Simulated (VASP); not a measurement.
# TcS2 (R-3m) in VASP: further runs

The runs below take TcS2 through single point, with PBEsol+U, PBEsol.

All numbers are computed with VASP 6.6.1; they aren't measurements. Logs are shortened: lines on timing, memory, paths and dates and some standing lists are left out, and cuts for length are marked.

## Step 1: The cell of the first run

The structure is trigonal, space group R-3m (No. 166). Conventional cell: a = 3.666 Å, b = 3.666 Å, c = 16.625 Å, α = 90.00°, β = 90.00°, γ = 120.00°. Within 3.3 Å of Tc (site symmetry -3m) lie 6 S at 2.51 Å. Within 3.3 Å of S (site symmetry 3m) lie 3 Tc at 2.51 Å.

## Step 2: Single point, PBEsol+U

Input file INCAR:

```
ALGO = Normal ; EDIFF = 1E-6
ENCUT = 500 ; GGA = PS
GGA_COMPAT = False ; ISIF = 2
ISMEAR = 0 ; LASPH = True
LCHARG = True ; LDAU = True
LDAUJ = 0 0 ; LDAUL = 2 -1
LDAUPRINT = 1 ; LDAUTYPE = 2
LDAUU = 5 0 ; LELF = True
LMAXMIX = 4 ; LREAL = False
LVHAR = True ; LWAVE = False
NBANDS = 20 ; NELM = 200
PREC = Accurate ; SIGMA = 0.05
```

Input file KPOINTS:

```
k-points
0
Gamma
  6 6 6
```

Input file POSCAR:

```
TcS2
1.0
    1.8329162900      1.0582347200      5.5415962700
   -1.8329162900      1.0582347200      5.5415962700
    0.0000000000     -2.1164694300      5.5415962700
Tc S
1 2
Direct
    0.0000000000      0.0000000000      0.0000000000
    0.2520000000      0.2520000000      0.2520000000
    0.7480000000      0.7480000000      0.7480000000
```

Potentials or basis: VASP PAW PBE potentials, release 64 (Tc_pv, S).

On the command line:

```bash
$ cat potpaw_PBE.64/Tc_pv/POTCAR potpaw_PBE.64/S/POTCAR > POTCAR
$ mpirun -np 1 vasp_std > vasp.out
```

OUTCAR:

```text
EDIFF = 1E-6
   ENCUT = 500
   GGA = PS
   ISIF = 2
   ISMEAR = 0
   LASPH = True
   LREAL = False
   NELM = 200
   PREC = Accurate

 ion  position               nearest neighbor table
   1  0.000  0.000  0.000-   3 2.51   3 2.51   2 2.51   2 2.51   3 2.51   2 2.51
   2  0.252  0.252  0.252-   1 2.51   1 2.51   1 2.51
   3  0.748  0.748  0.748-   1 2.51   1 2.51   1 2.51

  LATTYP: Found a trigonal (rhomboedric) cell.
 ALAT       =     5.9320091089
 COS(alpha) =     0.8090535268

  Lattice vectors:

 A1 = (   1.8329162900,   1.0582347200,   5.5415962700)
 A2 = (  -1.8329162900,   1.0582347200,   5.5415962700)
 A3 = (   0.0000000000,  -2.1164694300,   5.5415962700)

Analysis of symmetry for initial positions (statically):
=====================================================================
 Subroutine PRICEL returns:
 Original cell was already a primitive cell.

 Routine SETGRP: Setting up the symmetry group for a
 trigonal (rhombohedral) supercell.

 Subroutine GETGRP returns: Found 12 space group operations
 (whereof 12 operations were pure point group operations)
 out of a pool of 12 trial point group operations.

The static configuration has the point symmetry D_3d.

Analysis of symmetry for dynamics (positions and initial velocities):
=====================================================================
 Subroutine PRICEL returns:
 Original cell was already a primitive cell.

 Routine SETGRP: Setting up the symmetry group for a
 trigonal (rhombohedral) supercell.

 Subroutine GETGRP returns: Found 12 space group operations
 (whereof 12 operations were pure point group operations)
 out of a pool of 12 trial point group operations.

The dynamic configuration has the point symmetry D_3d.

 Subroutine INISYM returns: Found 12 space group operations
 (whereof 12 operations are pure point group operations),
 and found     1 'primitive' translations

[... 140 lines left out ...]

 onsite density matrix

spin component  1

  0.4904 -0.0000 -0.0000 -0.0824 -0.0000
 -0.0000  0.4762  0.0000 -0.0000 -0.0824
 -0.0000  0.0000  0.5380  0.0000  0.0000
 -0.0824 -0.0000  0.0000  0.4762 -0.0000
 -0.0000 -0.0824  0.0000 -0.0000  0.4904

spin component  2

  0.4904 -0.0000 -0.0000 -0.0824 -0.0000
 -0.0000  0.4762  0.0000 -0.0000 -0.0824
 -0.0000  0.0000  0.5380  0.0000  0.0000
 -0.0824 -0.0000  0.0000  0.4762 -0.0000
 -0.0000 -0.0824  0.0000 -0.0000  0.4904

 occupancies and eigenvectors

  o =  0.4006  v =  0.6760  0.0000  0.0000  0.7369  0.0000  0.0000  0.0000  0.0000  0.0000  0.0000      0.0000  0.0000  0.0000  0.0000  0.0000  0.0000  0.0000  0.0000  0.0000  0.0000
  o =  0.4006  v =  0.0000  0.0000  0.0000  0.0000  0.0000  0.6760  0.0000  0.0000  0.7369  0.0000      0.0000  0.0000  0.0000  0.0000  0.0000  0.0000  0.0000  0.0000  0.0000  0.0000
  o =  0.4006  v =  0.0000 -0.7369  0.0000  0.0000 -0.6760  0.0000  0.0000  0.0000  0.0000  0.0000      0.0000  0.0000  0.0000  0.0000  0.0000  0.0000  0.0000  0.0000  0.0000  0.0000
  o =  0.4006  v =  0.0000  0.0000  0.0000  0.0000  0.0000  0.0000 -0.7369  0.0000  0.0000 -0.6760      0.0000  0.0000  0.0000  0.0000  0.0000  0.0000  0.0000  0.0000  0.0000  0.0000
  o =  0.5380  v =  0.0000  0.0000  0.0000  0.0000  0.0000  0.0000 -0.0000 -1.0000 -0.0000  0.0000      0.0000  0.0000  0.0000  0.0000  0.0000  0.0000  0.0000  0.0000  0.0000  0.0000
  o =  0.5380  v =  0.0000 -0.0000 -1.0000 -0.0000  0.0000  0.0000  0.0000  0.0000  0.0000  0.0000      0.0000  0.0000  0.0000  0.0000  0.0000  0.0000  0.0000  0.0000  0.0000  0.0000
  o =  0.5660  v = -0.7369  0.0000  0.0000  0.6760  0.0000  0.0000  0.0000  0.0000  0.0000  0.0000      0.0000  0.0000  0.0000  0.0000  0.0000  0.0000  0.0000  0.0000  0.0000  0.0000
  o =  0.5660  v =  0.0000  0.0000  0.0000  0.0000  0.0000 -0.7369  0.0000  0.0000  0.6760  0.0000      0.0000  0.0000  0.0000  0.0000  0.0000  0.0000  0.0000  0.0000  0.0000  0.0000
  o =  0.5660  v =  0.0000  0.6760 -0.0000  0.0000 -0.7369  0.0000  0.0000  0.0000  0.0000  0.0000      0.0000  0.0000  0.0000  0.0000  0.0000  0.0000  0.0000  0.0000  0.0000  0.0000
  o =  0.5660  v =  0.0000  0.0000  0.0000  0.0000  0.0000  0.0000  0.6760 -0.0000  0.0000 -0.7369      0.0000  0.0000  0.0000  0.0000  0.0000  0.0000  0.0000  0.0000  0.0000  0.0000

 number of electron      24.9999999 magnetization

 Free energy of the ion-electron system (eV)
  ---------------------------------------------------
  ext. energy  EPLUGINS =         0.00000000
  ---------------------------------------------------
  free energy    TOTEN  =       -13.92966654 eV

  energy without entropy =      -13.92442990  energy(sigma->0) =      -13.92704822

 E-fermi :   4.5098     XC(G=0): -10.0562

 val. band max:        4.5024058522   @ k =   0.3333   0.3333   0.1667
 cond. band min:       4.5161892768   @ k =   0.5000   0.3333   0.3333
 fundamental gap:      0.0137834245
 Fermi energy:         4.5097615059

 k-point     1 :       0.0000    0.0000    0.0000
  band No.  band energies     occupation
      1     -34.3916      2.00000
      2     -34.3916      2.00000
      3     -34.3078      2.00000
      4      -8.8685      2.00000
      5      -7.1415      2.00000
      6      -0.6014      2.00000
[... 541 lines left out ...]
     19      13.0328      0.00000
     20      13.4842      0.00000

 [... further k-points ...]

------------------------ aborting loop because EDIFF is reached ----------------------------------------

  FORCE on cell =-STRESS in cart. coord.  units (eV):
  Direction    XX          YY          ZZ          XY          YZ          ZX
  --------------------------------------------------------------------------------------
  -------------------------------------------------------------------------------------
  Total       -8.1773177     -8.1773178     -3.5151063      0.0000000     -0.0000000      0.0000000
  in kB     -203.1471277   -203.1471289    -87.3249373      0.0000000     -0.0000001      0.0000000
  external PRESSURE =    -164.5397313 kB  Pullay stress =       0.0000000 kB

 VOLUME and BASIS-vectors are now :
 -----------------------------------------------------------------------------
  energy-cutoff  :      500.00
  volume of cell :       64.49
      direct lattice vectors                 reciprocal lattice vectors
     1.832916290  1.058234720  5.541596270     0.272789326  0.157494991  0.060151140
    -1.832916290  1.058234720  5.541596270    -0.272789326  0.157494991  0.060151140
     0.000000000 -2.116469430  5.541596270     0.000000000 -0.314989981  0.060151140

 POSITION                                       TOTAL-FORCE (eV/Angst)
 -----------------------------------------------------------------------------------
      0.00000      0.00000      0.00000         0.000000     -0.000000     -0.000000
      0.00000      0.00000      4.18945         0.000000      0.000000      1.367659
      0.00000      0.00000     12.43534         0.000000     -0.000000     -1.367659
 -----------------------------------------------------------------------------------
    total drift:                               -0.000000      0.000000     -0.000000

  FREE ENERGIE OF THE ION-ELECTRON SYSTEM (eV)
  ---------------------------------------------------
  free  energy   TOTEN  =       -13.9296665378 eV

  energy  without entropy=      -13.9244298970  energy(sigma->0) =      -13.92704822
```

OSZICAR:

```text
N       E                     dE             d eps       ncg     rms          rms(c)
DAV:   1     0.196717521286E+03    0.19672E+03   -0.12239E+04  1344   0.105E+03
[... 15 lines left out ...]
DAV:  17    -0.139297087167E+02   -0.40213E-04   -0.12758E-04  1420   0.572E-02    0.174E-02
DAV:  18    -0.139296902891E+02    0.18428E-04   -0.24565E-04  1372   0.399E-02    0.121E-02
DAV:  19    -0.139296713975E+02    0.18892E-04   -0.50344E-04  1424   0.517E-02    0.615E-03
DAV:  20    -0.139296685876E+02    0.28099E-05   -0.62322E-05  1416   0.195E-02    0.388E-03
DAV:  21    -0.139296663419E+02    0.22457E-05   -0.10363E-04  1392   0.220E-02    0.177E-03
DAV:  22    -0.139296664712E+02   -0.12933E-06   -0.14104E-05  1068   0.951E-03    0.954E-04
DAV:  23    -0.139296665378E+02   -0.66570E-07   -0.79858E-07   700   0.288E-03
   1 F= -.13929667E+02 E0= -.13927048E+02  d E =-.523664E-02
```

stdout:

```text
POSCAR found type information on POSCAR TcS
 POSCAR found :  2 types and       3 ions
 scaLAPACK will be used
 -----------------------------------------------------------------------------
|                                                                             |
|                                                                             |
|     You enforced a specific xc type in the INCAR file but a different       |
|     I HOPE YOU KNOW WHAT YOU ARE DOING!                                     |
|                                                                             |
 -----------------------------------------------------------------------------

 LDA part: xc-table for (Slater+PW92), standard interpolation
 POSCAR, INCAR and KPOINTS ok, starting setup
 FFT: planning ... GRIDC
 FFT: planning ... GRID_SOFT
 FFT: planning ... GRID
 WAVECAR not read
 entering main loop
```

Run time: 3.4 min. Hardware: 1 thread of Intel Xeon (Emerald Rapids), shared host; peak memory 0.33 GiB.

Results:

* Free energy: -13.9297 eV
* Pressure: -16.5 GPa
* Largest force: 1.368 eV/Å
* Band gap on the k mesh: zero (an odd number of electrons rules out a gap without spin polarisation)

Forces in eV/Å, atoms in the order of the input:
```
Tc   0.000  0.000  0.000
S    0.000  0.000  1.368
S    0.000  0.000 -1.368
```

Eigenvalues of the final occupation matrices:
```
    site  spin  trace               eigenvalues
site 1 d     1   2.47  0.40 0.40 0.54 0.57 0.57
site 1 d     2   2.47  0.40 0.40 0.54 0.57 0.57
```

Caveat: the stress differs along the axes, from -20 to -9 GPa; the PAW data sets were made with another functional, which shifts forces and pressure a little; an odd number of electrons without spin polarisation forces a metal; a magnetic or distorted state may lie lower; U without spin polarisation on a metal has little footing.

## Step 3: Single point, PBEsol, collinear spin, zero start

Input file INCAR:

```
SYSTEM = TcS2
ALGO = Normal ; EDIFF = 1E-6
ENCUT = 500 ; GGA = PS
GGA_COMPAT = .FALSE. ; ISIF = 2
ISMEAR = 0 ; ISPIN = 2
LASPH = .TRUE. ; LCHARG = .TRUE.
LELF = .TRUE. ; LMAXMIX = 4
LORBIT = 11 ; LREAL = .FALSE.
LVHAR = .TRUE. ; LWAVE = .FALSE.
MAGMOM = 0 0 0 ; NBANDS = 24
NELM = 200 ; NUPDOWN = 0.0
PREC = Accurate ; SIGMA = 0.05
```

Input file KPOINTS:

```
k-points
0
G
  6 6 6
  0 0 0
```

POSCAR is that of step 2.

Potentials or basis: VASP PAW PBE potentials, release 64 (Tc_pv, S).

On the command line:

```bash
$ cat potpaw_PBE.64/Tc_pv/POTCAR potpaw_PBE.64/S/POTCAR > POTCAR
$ mpirun -np 1 vasp_std > vasp.out
```

Run time: 4.9 min. Hardware: 1 thread of Intel Xeon (Emerald Rapids), shared host; peak memory 0.42 GiB.

The run converged. Its results:

* Free energy: -20.0935 eV
* Pressure: -17.2 GPa
* Largest force: 1.505 eV/Å
* Net moment: 0.00 μB per cell
* Valence electrons inside the program's atomic spheres: Tc 11.57; S 3.58

Forces in eV/Å, atoms in the order of the input:
```
Tc   0.000  0.000  0.000
S    0.000  0.000  1.505
S    0.000  0.000 -1.505
```

Stress tensor (GPa, compression positive):
```
-21.03   0.00   0.00
  0.00 -21.03   0.00
  0.00   0.00  -9.55
```

Caveat: the stress differs along the axes, from -21 to -10 GPa; the PAW data sets were made with another functional, which shifts forces and pressure a little; the total moment is fixed, so each spin has its own Fermi level.
